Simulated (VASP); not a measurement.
These are PW91 GGA, VASP's PBE PAW potentials (set 64) (plane waves; VASP) values and carry that method's errors.

A VASP calculation is set up with these files.

**INCAR**
```
# general
SYSTEM = Cl2
PREC   = Accurate
ENCUT  = 300   # plane-wave cut-off (eV)
LREAL  = .FALSE.   # projection in real space or not
LASPH  = .TRUE.   # aspherical one-centre terms

# electronic loop
EDIFF  = 1E-6
NELM   = 100
ALGO   = Normal

# smearing
ISMEAR = 0
SIGMA  = 0.01

# functional
GGA    = 91   # PW91

# ions
ISIF   = 2   # forces and stress, cell fixed

# output
LWAVE  = .FALSE.
LCHARG = .FALSE.
```

File POSCAR:
```
Cl2
1.0
  3.1855380000  -2.0078850000   0.0000000000
  3.1855380000   2.0078850000   0.0000000000
  0.0000000000   0.0000000000   8.1999020000
Cl
4
direct
  0.8854800000   0.1145200000   0.6047500000
  0.1145200000   0.8854800000   0.3952500000
  0.6145200000   0.3854800000   0.1047500000
  0.3854800000   0.6145200000   0.8952500000
```

File KPOINTS:
```
Automatic mesh
0
G
 10 10 4
```

POTCAR, in this order: Cl (PBE.64 set). Program: vasp_std.

The resulting files:

OUTCAR:
```
 ion  position               nearest neighbor table
   1  0.885  0.115  0.605-   2 1.95
   2  0.115  0.885  0.395-   1 1.95
   3  0.615  0.385  0.105-   4 1.95
   4  0.385  0.615  0.895-   3 1.95
  LATTYP: Found a base centered orthorhombic cell.
 ALAT       =     4.0157700000
 B/A-ratio  =     1.5865141679
 C/A-ratio  =     2.0419252099
 Subroutine PRICEL returns:
 Original cell was already a primitive cell.
 Subroutine GETGRP returns: Found  8 space group operations
The static configuration has the point symmetry C_2h.
 The point group associated with its full space group is D_2h.
The dynamic configuration has the point symmetry C_2h.
 Subroutine INISYM returns: Found  8 space group operations
 Subroutine IBZKPT returns following result:
 Found     93 irreducible k-points:

 Following reciprocal coordinates:
            Coordinates               Weight
  0.000000  0.000000  0.000000      1.000000
  0.100000 -0.000000  0.000000      4.000000
  0.200000 -0.000000  0.000000      4.000000
  0.300000  0.000000  0.000000      4.000000
  0.400000 -0.000000  0.000000      4.000000
  0.500000  0.000000  0.000000      2.000000
  0.100000  0.100000  0.000000      2.000000
  0.200000  0.100000  0.000000      4.000000
  0.300000  0.100000  0.000000      4.000000
  0.400000  0.100000  0.000000      4.000000
  0.500000  0.100000  0.000000      4.000000
 -0.400000  0.100000  0.000000      4.000000
 -0.300000  0.100000  0.000000      4.000000
 -0.200000  0.100000  0.000000      4.000000
 -0.100000  0.100000  0.000000      2.000000
  0.200000  0.200000  0.000000      2.000000
  0.300000  0.200000  0.000000      4.000000
  0.400000  0.200000  0.000000      4.000000
  0.500000  0.200000  0.000000      4.000000
 -0.400000  0.200000  0.000000      4.000000
 -0.300000  0.200000  0.000000      4.000000
 -0.200000  0.200000  0.000000      2.000000
  0.300000  0.300000  0.000000      2.000000
  0.400000  0.300000  0.000000      4.000000
  0.500000  0.300000  0.000000      4.000000
 -0.400000  0.300000  0.000000      4.000000
 -0.300000  0.300000  0.000000      2.000000
  0.400000  0.400000  0.000000      2.000000
  0.500000  0.400000  0.000000      4.000000
 -0.400000  0.400000  0.000000      2.000000
  0.500000  0.500000  0.000000      1.000000
  0.000000  0.000000  0.250000      2.000000
  0.100000 -0.000000  0.250000      8.000000
  0.200000 -0.000000  0.250000      8.000000
  0.300000  0.000000  0.250000      8.000000
  0.400000 -0.000000  0.250000      8.000000
  0.500000  0.000000  0.250000      4.000000
  0.100000  0.100000  0.250000      4.000000
  0.200000  0.100000  0.250000      8.000000
  0.300000  0.100000  0.250000      8.000000
   k-points           NKPTS =     93   k-points in BZ     NKDIM =     93   number of bands    NBANDS=     18
   number of dos      NEDOS =    301   number of ions     NIONS =      4
   total plane-waves  NPLWV =  27648
   dimension x,y,z NGX =    24 NGY =   24 NGZ =   48
   dimension x,y,z NGXF=    48 NGYF=   48 NGZF=   96
   ions per type =               4
   PREC   = accura    normal or accurate (medium, high low for compatibility)
   ISTART =      0    job   : 0-new  1-cont  2-samecut
   ICHARG =      2    charge: 1-file 2-atom 10-const
   ISPIN  =      1    spin polarized calculation?
   LNONCOLLINEAR =      F non collinear calculations
   LSORBIT =      F    spin-orbit coupling
   INIWAV =      1    electr: 0-lowe 1-rand  2-diag
   ENCUT  =  300.0 eV  22.05 Ry    4.70 a.u.   5.32  5.32 11.58*2*pi/ulx,y,z
...
```

### OSZICAR
```
       N       E                     dE             d eps       ncg     rms          rms(c)
DAV:   1     0.159108688675E+03    0.15911E+03   -0.96697E+03  3348   0.866E+02
DAV:   2     0.162546704118E+01   -0.15748E+03   -0.15472E+03  4760   0.214E+02
DAV:   3    -0.750940917925E+01   -0.91349E+01   -0.91154E+01  4100   0.629E+01
DAV:   4    -0.761080694830E+01   -0.10140E+00   -0.10135E+00  4260   0.758E+00
DAV:   5    -0.761227286295E+01   -0.14659E-02   -0.14658E-02  4072   0.864E-01    0.186E+01
DAV:   6    -0.730369561977E+01    0.30858E+00   -0.22148E-01  3660   0.317E+00    0.122E+01
DAV:   7    -0.720705976683E+01    0.96636E-01   -0.47955E-01  3602   0.450E+00    0.880E-01
DAV:   8    -0.719579441537E+01    0.11265E-01   -0.61155E-02  3534   0.180E+00    0.431E-01
DAV:   9    -0.719592567230E+01   -0.13126E-03   -0.17496E-03  4350   0.281E-01    0.116E-01
DAV:  10    -0.719601174428E+01   -0.86072E-04   -0.15572E-04  4292   0.883E-02    0.611E-02
DAV:  11    -0.719601326782E+01   -0.15235E-05   -0.48117E-05  3630   0.452E-02    0.120E-02
DAV:  12    -0.719601417978E+01   -0.91196E-06   -0.44760E-06  3634   0.151E-02
   1 F= -.71960142E+01 E0= -.71960142E+01  d E =-.247041E-14
```

OUTCAR:
```
------------------------ aborting loop because EDIFF is reached ----------------------------------------
  FORCE on cell =-STRESS in cart. coord.  units (eV):
  Direction    XX          YY          ZZ          XY          YZ          ZX
  --------------------------------------------------------------------------------------
  Total        0.6912729      1.8199949      4.5866720      0.0000000     -0.0000000      0.0000000
  in kB       10.5584423     27.7984422     70.0564264      0.0000000     -0.0000000      0.0000000
  external PRESSURE =      36.1377703 kB  Pullay stress =       0.0000000 kB
  volume of cell :      104.90
      direct lattice vectors                 reciprocal lattice vectors
     3.185538000 -2.007885000  0.000000000     0.156959358 -0.249018246  0.000000000
     3.185538000  2.007885000  0.000000000     0.156959358  0.249018246  0.000000000
     0.000000000  0.000000000  8.199902000     0.000000000  0.000000000  0.121952677
 POSITION                                       TOTAL-FORCE (eV/Angst)
 -----------------------------------------------------------------------------------
      3.18554     -1.54800      4.95889         0.000000      0.625651      1.148998
      3.18554      1.54800      3.24101         0.000000     -0.625651     -1.148998
      3.18554     -0.45989      0.85894         0.000000     -0.625651      1.148998
      3.18554      0.45989      7.34096         0.000000      0.625651     -1.148998
 -----------------------------------------------------------------------------------
    total drift:                               -0.000000     -0.000000      0.000000
  FREE ENERGIE OF THE ION-ELECTRON SYSTEM (eV)
  ---------------------------------------------------
  free  energy   TOTEN  =        -7.1960141798 eV

  energy  without entropy=       -7.1960141798  energy(sigma->0) =       -7.19601418
```
(Selected blocks of OUTCAR.)

At this cut-off the stress carries a Pulay error, which pulls relaxed volumes low.

The structure comes from a computed database's Cl2 entry; how it stands against other phases isn't given here. The structure was scaled and not relaxed at this level, so the large forces and the pressure are those of a strained molecular crystal. No dispersion correction was used, though dispersion matters for the binding between Cl2 molecules. The run is one of a series of settings (GGA = 91 against the base run), some of them coarse on purpose.
